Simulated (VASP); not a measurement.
Input:

```yaml
crystal:
  lattice:
    - [2.14283, -3.71148, 0.00000]
    - [2.14283, 3.71148, 0.00000]
    - [0.00000, 0.00000, 7.06410]
  atoms:
    - { symbol: Cd, position: [0.00000, 0.00000, 0.00000] }
    - { symbol: I, position: [0.33333, 0.66667, 0.24294] }
    - { symbol: I, position: [0.66667, 0.33333, 0.75706] }
```

Calculation: r2SCAN meta-GGA with spin-orbit coupling, VASP's PBE PAW potentials (set 64) (plane waves; VASP). Settings: 400 eV cut-off, 6×6×3 Γ-centred mesh, Gaussian smearing of 0.050 eV, potentials Cd I.

Q: Predict the energy per atom (σ→0), band gap (over mesh and band path) with the smallest direct gap where there is one.

A: 
| Item | Value |
|---|---|
| band gap (over mesh and band path) | 2.52 eV |
| smallest direct gap (over mesh and band path) | 2.83 eV |
| energy per atom (σ→0) | -23.881 eV/atom |

The absolute energy has meaning only against runs of the same code, potentials and settings.

The compound is CdI2 in the 1T layered structure. It was relaxed first, which changed the volume by +5 %.
